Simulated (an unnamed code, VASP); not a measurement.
**NbSi3 in two plane-wave programs**

One calculation is typed for both programs; each brings its own data sets. How far apart do they land? The cell is generated by rule, not measured, and may not be a known phase. The cell is taken from a series of runs on this material, whose earlier steps may have relaxed, scaled, displaced or heated it; both programs get it as it stands.

Main program and level: unnamed code; plane waves, with VASP 6.6.1 beside it; PBEsol.

The structure was built from a prototype and need not be the compound's stable phase.

## (1) Starting point

It takes space group Pm-3m (No. 221, cubic). Conventional cell: a = 3.925 Å, b = 3.925 Å, c = 3.925 Å, α = 90.00°, β = 90.00°, γ = 90.00°. Nb has 12 Si at 2.78 Å nearest. Nearest to Si lie 4 Nb at 2.78 Å and 8 Si at 2.78 Å. Farther neighbours are not listed.

## (2) VASP: single point, PBEsol

With cell and atoms fixed, the geometry can't cause a difference; cores, projectors, grids and the points listed under the comparison can.

Lines of VASP's logs that name or quote its potential files are left out.

File INCAR:

```
SYSTEM = NbSi3
PREC = Accurate
ENCUT = 520
EDIFF = 1E-7
ISMEAR = 0
SIGMA = 0.1
LREAL = .FALSE.
LASPH = .TRUE.
NELM = 100
ALGO = Normal
ISIF = 2
LWAVE = .FALSE.
LCHARG = .TRUE.
GGA = PS
LELF = .TRUE.
LVHAR = .TRUE.
NBANDS = 20
```

File POSCAR:

```
NbSi3
1.0
    3.9252795700      0.0000000000      0.0000000000
    0.0000000000      3.9252795700      0.0000000000
    0.0000000000      0.0000000000      3.9252795700
Nb Si
1 3
Direct
    0.0000000000      0.0000000000      0.0000000000
    0.0000000000      0.5000000000      0.5000000000
    0.5000000000      0.0000000000      0.5000000000
    0.5000000000      0.5000000000      0.0000000000
```

File KPOINTS:

```
regular mesh
0
G
  6 6 6
  0 0 0
```

PAW data sets: Nb_sv and Si (PBE family, release 64).

Command:

```sh
$ mpirun -np 1 vasp_std > vasp.out
```

Numbers of over 12 decimals in the logs are rounded to 6 here.

The log of the run:

```text
[banner, memory and clock lines left out]
POSCAR found type information on POSCAR NbSi
 POSCAR found :  2 types and       4 ions
|                                                                             |
|                                                                             |
|     You enforced a specific xc type in the INCAR file but a different       |
|     [... a line on the potential file left out ...]
|     I HOPE YOU KNOW WHAT YOU ARE DOING!                                     |
|                                                                             |

 LDA part: xc-table for (Slater+PW92), standard interpolation
 POSCAR, INCAR and KPOINTS ok, starting setup
 FFT: planning ... GRIDC
 FFT: planning ... GRID_SOFT
 FFT: planning ... GRID
 WAVECAR not read
 entering main loop
N       E                     dE             d eps       ncg     rms          rms(c)
DAV:   1     0.143599121443E+03    0.14360E+03   -0.11689E+04   800   0.113E+03
DAV:   2    -0.207899685026E+02   -0.16439E+03   -0.15960E+03  1040   0.342E+02
DAV:   3    -0.287985574080E+02   -0.80086E+01   -0.77761E+01  1276   0.571E+01
DAV:   4    -0.291403155600E+02   -0.34176E+00   -0.33667E+00  1124   0.109E+01
DAV:   5    -0.291602445069E+02   -0.19929E-01   -0.19903E-01  1220   0.254E+00    0.948E+00
DAV:   6    -0.281981335685E+02    0.96211E+00   -0.83634E+00  1268   0.177E+01    0.429E+00
DAV:   7    -0.279363125282E+02    0.26182E+00   -0.25750E+00  1248   0.843E+00    0.288E+00
DAV:   8    -0.278883705137E+02    0.47942E-01   -0.26474E-01  1232   0.387E+00    0.550E-01
DAV:   9    -0.278836343214E+02    0.47362E-02   -0.45584E-02  1272   0.161E+00    0.244E-01
DAV:  10    -0.278830664229E+02    0.56790E-03   -0.20163E-03  1084   0.347E-01    0.105E-01
DAV:  11    -0.278830268928E+02    0.39530E-04   -0.18747E-03  1356   0.269E-01    0.603E-02
DAV:  12    -0.278829559304E+02    0.70962E-04   -0.32382E-04  1256   0.125E-01    0.693E-03
DAV:  13    -0.278829552196E+02    0.71077E-06   -0.11134E-05  1016   0.215E-02    0.427E-03
DAV:  14    -0.278829555120E+02   -0.29239E-06   -0.70591E-07  1088   0.810E-03    0.187E-03
DAV:  15    -0.278829555038E+02    0.81711E-08   -0.15124E-07   628   0.297E-03
   1 F= -.27882956E+02 E0= -.27872411E+02  d E =-.210894E-01
```

OUTCAR, selected parts (step 2):

```text
 ion  position               nearest neighbor table
   1  0.000  0.000  0.000-   2 2.78   3 2.78   4 2.78   2 2.78   3 2.78   2 2.78   4 2.78   2 2.78
                             3 2.78   4 2.78   3 2.78   4 2.78
   2  0.000  0.500  0.500-   1 2.78   3 2.78   4 2.78   1 2.78   4 2.78   1 2.78   3 2.78   1 2.78
                             3 2.78   4 2.78   4 2.78   3 2.78
   3  0.500  0.000  0.500-   1 2.78   2 2.78   4 2.78   1 2.78   4 2.78   2 2.78   4 2.78   4 2.78
                             1 2.78   2 2.78   1 2.78   2 2.78
   4  0.500  0.500  0.000-   1 2.78   2 2.78   3 2.78   2 2.78   3 2.78   1 2.78   3 2.78   3 2.78
                             1 2.78   2 2.78   2 2.78   1 2.78

----------------------------------------------------------------------------------------

  volume of cell :      60.4800

  direct lattice vectors                    reciprocal lattice vectors
     3.925279570  0.000000000  0.000000000     0.254758924  0.000000000  0.000000000
     0.000000000  3.925279570  0.000000000     0.000000000  0.254758924  0.000000000
     0.000000000  0.000000000  3.925279570     0.000000000  0.000000000  0.254758924

 Following reciprocal coordinates:
            Coordinates               Weight
  0.000000  0.000000  0.000000      1.000000
  0.166667  0.000000  0.000000      6.000000
  0.333333  0.000000  0.000000      6.000000
  0.500000  0.000000  0.000000      3.000000
  0.166667  0.166667  0.000000     12.000000
  0.333333  0.166667  0.000000     24.000000
  0.500000  0.166667  0.000000     12.000000
  0.333333  0.333333  0.000000     12.000000
  0.500000  0.333333  0.000000     12.000000
  0.500000  0.500000  0.000000      3.000000
  0.166667  0.166667  0.166667      8.000000
  0.333333  0.166667  0.166667     24.000000
  0.500000  0.166667  0.166667     12.000000
  0.333333  0.333333  0.166667     24.000000
  0.500000  0.333333  0.166667     24.000000
[...]
19      16.6241      0.00000
     20      16.6241      0.00000

 k-point    11 :       0.1667    0.1667    0.1667
  band No.  band energies     occupation
      1     -44.3217      2.00000
      2     -20.4710      2.00000
      3     -20.4690      2.00000
      4     -20.4690      2.00000
      5      -1.4706      2.00000
      6       3.9668      2.00000
      7       3.9668      2.00000
      8       5.3548      2.00000
      9       7.8546      2.00000
     10       7.8546      2.00000
     11       9.5920      2.00000
     12       9.5920      2.00000
     13      10.7676      1.99914
     14      12.1594      0.00000
     15      12.1594      0.00000
     16      12.4577      0.00000
     17      14.0980      0.00000
     18      14.3538      0.00000
     19      15.3117      0.00000
     20      15.3117      0.00000

 k-point    12 :       0.3333    0.1667    0.1667
  band No.  band energies     occupation
      1     -44.3207      2.00000
      2     -20.4986      2.00000
      3     -20.4673      2.00000
      4     -20.4660      2.00000
      5      -0.7129      2.00000
      6       2.3805      2.00000
      7       4.3279      2.00000
      8       5.6267      2.00000
      9       6.8986      2.00000
     10       7.8025      2.00000
     11      10.0683      2.00000
     12      10.0936      2.00000
     13      10.7326      1.99987
     14      11.3133      0.00001
     15      11.5359      0.00000
     16      13.7927      0.00000
     17      14.0566      0.00000
     18      14.1639      0.00000
     19      15.5328      0.00000
     20      16.7619      0.00000

 k-point    13 :       0.5000    0.1667    0.1667
  band No.  band energies     occupation
      1     -44.3201      2.00000
      2     -20.5129      2.00000
      3     -20.4658      2.00000
      4     -20.4645      2.00000
      5       0.1205      2.00000
      6       1.1727      2.00000
      7       4.5844      2.00000
      8       6.1044      2.00000
      9       6.4403      2.00000
     10       7.4260      2.00000
     11       9.9302      2.00000
     12      10.3413      2.00000
     13      10.9500      1.54897
     14      11.0901      0.21936
     15      11.6505      0.00000
     16      12.9572      0.00000
     17      13.6391      0.00000
     18      15.6958      0.00000
     19      16.1046      0.00000
     20      16.4579      0.00000

------------------------ aborting loop because EDIFF is reached ----------------------------------------

  FORCE on cell =-STRESS in cart. coord.  units (eV):
  Direction    XX          YY          ZZ          XY          YZ          ZX
  --------------------------------------------------------------------------------------
  augment     2.92436     2.92436     2.92436     0.00000     0.00000    -0.00000
  -------------------------------------------------------------------------------------
  Total       -2.7680192     -2.7680192     -2.7680192      0.0000000      0.0000000     -0.0000000
  in kB      -73.3276732    -73.3276732    -73.3276732      0.0000000      0.0000000     -0.0000000
  external PRESSURE =     -73.3276732 kB  Pullay stress =       0.0000000 kB

 VOLUME and BASIS-vectors are now :
 -----------------------------------------------------------------------------
  energy-cutoff  :      520.00
  volume of cell :       60.48
      direct lattice vectors                 reciprocal lattice vectors
     3.925279570  0.000000000  0.000000000     0.254758924  0.000000000  0.000000000
     0.000000000  3.925279570  0.000000000     0.000000000  0.254758924  0.000000000
     0.000000000  0.000000000  3.925279570     0.000000000  0.000000000  0.254758924

 POSITION                                       TOTAL-FORCE (eV/Angst)
 -----------------------------------------------------------------------------------
      0.00000      0.00000      0.00000         0.000000      0.000000      0.000000
      0.00000      1.96264      1.96264         0.000000      0.000000      0.000000
      1.96264      0.00000      1.96264         0.000000      0.000000      0.000000
      1.96264      1.96264      0.00000         0.000000      0.000000      0.000000
 -----------------------------------------------------------------------------------
    total drift:                                0.000000     -0.000000      0.000000

  FREE ENERGIE OF THE ION-ELECTRON SYSTEM (eV)
  ---------------------------------------------------
  free  energy   TOTEN  =       -27.8829555038 eV

  energy  without entropy=      -27.8618660695  energy(sigma->0) =      -27.87241079

[... 7 further parts left out ...]
```

The run ends at a pressure of -7.33 GPa.

## (3) the unnamed code: single point, PBEsol

The unnamed code runs on its PAW soft_1 files.

The same cell, functional, mesh and smearing now go to the unnamed code, which takes its cutoff from its data sets.

File input.yaml:

```yaml
crystal:
  lattice:
    - [3.92527957, 0.0, 0.0]
    - [0.0, 3.92527957, 0.0]
    - [0.0, 0.0, 3.92527957]
  atoms:
    - { symbol: Nb, position: [0.0, 0.0, 0.0] }
    - { symbol: Si, position: [0.0, 0.5, 0.5] }
    - { symbol: Si, position: [0.5, 0.0, 0.5] }
    - { symbol: Si, position: [0.5, 0.5, 0.0] }
kpoints:
  mp_grid: { grid: [6, 6, 6] }
hamiltonian:
  xc: pbesol
  pseudopotentials: { kind: paw, paw: { folder: soft_1 }, xc_functional: pbe }
scf:
  occupations: { method: gaussian, width: 0.1 }
output:
  forces: true
  stress: true
  eigenvalues: true
```

Command:

```sh
$ dft run input.yaml --threads 4 --pin off --max-ram 9216MiB --backend cpu --events-out ev --progress --plain --runs-dir out
```

The log of the run:

```text
Engine: dft, x86_64-unknown-linux-gnu
Pseudopotentials: kind: paw
Pseudopotential: Nb, paw, valence charge 13, recommended cutoff 420 eV (normal), soft_1/Nb.paw
Pseudopotential: Si, paw, valence charge 4, recommended cutoff 420 eV (normal), soft_1/Si.paw
Functional definition: PBEsol
  exchange = pbesol_x
  correlation = pbesol_c
Crystal: 4 atoms, lattice volume = 60.480 Å³
Basis set: ecut = 420 eV, 1213 PW (Γ), exchange–correlation on 54×54×54 points (8 copies of the dense FFT grid, shifted against one another)
Bands: 17, of which v1, the nominal top of the filled ones, is band 13 counted from 1 (12 counted from 0)
Symmetry: 48 space group operations
Space group: Pm-3m (ITA 221), of the structure as read, at distance tolerance 3.9e-5 Å
k-points: 20 of 216
Non-local potential: Nb, projectors of the file, l = 0: 3, l = 1: 2, l = 2: 2, l = 3: 1
Non-local potential: Si, projectors of the file, l = 0: 2, l = 1: 2, l = 2: 1
PAW form: soft (Blöchl's): semilocal exchange-correlation on the pseudo side does not see the compensation charge
PAW frozen core: Nb, regenerated for the run's functional, and the local potential with it (the file was generated under x = pbe(κ = 0.804, μ = 0.219515), c = pbe(β = 0.066725))
PAW frozen core: Si, regenerated for the run's functional, and the local potential with it (the file was generated under x = pbe(κ = 0.804, μ = 0.219515), c = pbe(β = 0.066725))
PAW one-centre angular grid: Nb, 590 points (default); XC on 64 Gauss nodes
PAW one-centre angular grid: Si, 110 points (default); XC on 64 Gauss nodes
Initial density: superposition of atomic densities (chi_scale 0.1, normalization cell, long waves kept (reshape's long-wave potential 0.00 eV rms))
Initial wavefunctions: pseudopotential atomic-orbital guess
Functional: x = pbesol(κ = 0.804, μ = 0.123457), c = pbesol(β = 0.046)
SCF iter   1: F=—  HF=-6360.447769 eV  |F-HF|=—  |Δ(HF+E_count)|=         —  Δρ=5.62e-2  dr2=3.19e0  ethr=3.10e-3  ⟨swp⟩=5.7  Hψ=1905  notcnv=0
preconditioner: auto → Kerker (q_TF=auto, 2.355 Å⁻¹)  [metal: Δε(μ)=0.096 eV  Ē_g=6.985 eV  σ=0.100 eV  W_gap=0.45  n_scr=18 (ndim 8)  ℏωp=19.7 eV  f_vac=0.000  D(μ)=1.68/eV (n_scr^D=6)]
SCF iter   2: F=—  HF=-6359.739210 eV  |F-HF|=—  |Δ(HF+E_count)|=   7.09e-1  Δρ=2.14e-2  dr2=2.61e-1  ethr=3.10e-3  ⟨swp⟩=2.8  Hψ=846  notcnv=0  defer=6
SCF iter   3: F=—  HF=-6359.674328 eV  |F-HF|=—  |Δ(HF+E_count)|=   6.49e-2  Δρ=1.07e-2  dr2=7.65e-2  ethr=1.04e-3  ⟨swp⟩=2.0  Hψ=417  notcnv=0  defer=6
SCF iter   4: F=—  HF=-6359.649868 eV  |F-HF|=—  |Δ(HF+E_count)|=   2.45e-2  Δρ=1.76e-3  dr2=3.21e-3  ethr=3.06e-4  ⟨swp⟩=2.0  Hψ=565  notcnv=0  defer=6
SCF iter   5: F=—  HF=-6359.649238 eV  |F-HF|=—  |Δ(HF+E_count)|=   6.30e-4  Δρ=2.88e-4  dr2=7.64e-5  ethr=1.29e-5  ⟨swp⟩=2.3  Hψ=503  notcnv=0  defer=6
SCF iter   6: F=—  HF=-6359.649273 eV  |F-HF|=—  |Δ(HF+E_count)|=   3.48e-5  Δρ=5.36e-5  dr2=2.45e-6  ethr=3.06e-7  ⟨swp⟩=2.3  Hψ=493  notcnv=0  defer=6
SCF iter   7: F=-6359.649272 eV  HF=-6359.649272 eV  |F-HF|=1.03e-8  |Δ(HF+E_count)|=   4.41e-7  Δρ=8.10e-6  dr2=3.65e-8  ethr=4.00e-10  ⟨swp⟩=4.6  Hψ=1623  notcnv=0
SCF 1 converged in 7 iterations: F = -6359.649272 eV  dr2 = 3.65e-8
  greatest PAW one-centre occupation: 0.997 electrons in one spin orbital (limit 2), on the Nb atom at site 0 (counted from 0), in its partial waves of l = 0
SCF converged after 7 iterations
Free energy (F): -6359.649272 eV
Harris-Foulkes:  -6359.649272 eV  (|F-HF|=1.03e-8)
Internal energy: -6359.628052 eV  (E = F + TS)
E sigma→0 (E₀):  -6359.638662 eV
Entropy (-TS):   -0.021221 eV (-5.305 meV/atom)
Fermi energy:    13.346550 eV
--- Per-component energies (eV) ---
  E_band       = -51.521079
  E_kinetic    = 497.304652
  E_local      = -960.926635  (includes V_loc(G=0)·N_el)
  E_nonlocal   = 163.448923
  E_hartree    = 358.952023
  E_xc         = -334.933506
  E_vxc        = -346.856591  (∫ρ·V_xc dr)
  E_paw        = -4518.503571  (= ΣΔE_a)
  E_vpaw       = -122.396474  (= ΣTr[D̂ρ^β])
  E_aug_tail   = 0.000166  (compensation charges beyond the density's cutoff)
  E_ewald      = -1565.253495
  E_core_change = 0.283392  (= ΣΔE_core)
  E_smearing   = -0.021221  (= −TS)
  E_closure    = -0.000000  (closes the sum)
  Σ components = -6359.649272   (vs F -6359.649272, Δ=0.00e0)
--- Forces (eV/Å), atoms counted from 1 ---
  atom   1  Nb     0.00000000    -0.00000000     0.00000000
  atom   2  Si    -0.00000000    -0.00000000     0.00000000
  atom   3  Si    -0.00000000     0.00000000    -0.00000000
  atom   4  Si     0.00000000     0.00000000     0.00000000
  max |Σ_I F_I| component: 8.87e-31 eV/Å
--- Stress (GPa, compression-positive) ---
       -7.315519      -0.000000       0.000000
       -0.000000      -7.315519       0.000000
       -0.000000       0.000000      -7.315519
  P = ⅓ Tr σ = -7.3155 GPa (-73.155 kbar)
--- Band table (eV; the first three rows and the last of 20) ---
  k-point 0: bands = [... 9 lower, 9.2135, 12.3876, 12.3876, 12.3876, 13.6344, 15.4589, 15.4589, 15.7475]
  k-point 1: bands = [... 9 lower, 9.9610, 12.2500, 12.2500, 12.4709, 13.3261, 14.4405, 15.9698, 16.3811]
  k-point 2: bands = [... 9 lower, 11.3217, 11.3598, 12.2527, 12.2527, 12.6515, 14.8105, 16.1447, 16.1447]
  k-point 19: bands = [... 9 lower, 8.3786, 8.3786, 13.3709, 14.0158, 14.0158, 15.8268, 15.8268, 15.8268]
```

The job ended after 0.26 s (4 threads of AMD EPYC 9B45 (Zen 5), shared host; peak memory 0.37 GiB).

The run ends at a pressure of -7.32 GPa.

## (4) Side by side

Known differences besides the potentials themselves: the cutoff is 420 eV in the unnamed code and 520 eV in VASP; the unnamed code makes its cores anew for this functional, VASP keeps those of its PBE data sets. Total energies have different zeros and are not compared.

The two programs side by side:

| quantity | unnamed code | VASP | difference |
| --- | --- | --- | --- |
| pressure (GPa) | -7.32 | -7.33 | +0.02 |

## (5) Summary of results

```
difference in pressure (single point, PBEsol) : 0.017 GPa
```

**Reading.** The difference in pressure is 0.017 GPa (single point, PBEsol), within the 1 GPa picked in this series as the mark of a large difference. How closely two codes agree says nothing of how well the functional describes the real material.

[Lines on the potential files, build, host, timing and source positions are cut from VASP's logs without a mark.]

[Logs are printed without paths, hosts, clocks, repeated set-up lines and the standing remarks that a program may print on its own settings, such as how far it seeks lower states.]

[Hosts, paths, dates, database ids (printed as entryN), source tags and the programs' standing remarks are cut or masked in the printed files.]

[VASP runs that did not converge can be left out without a line of their own.]
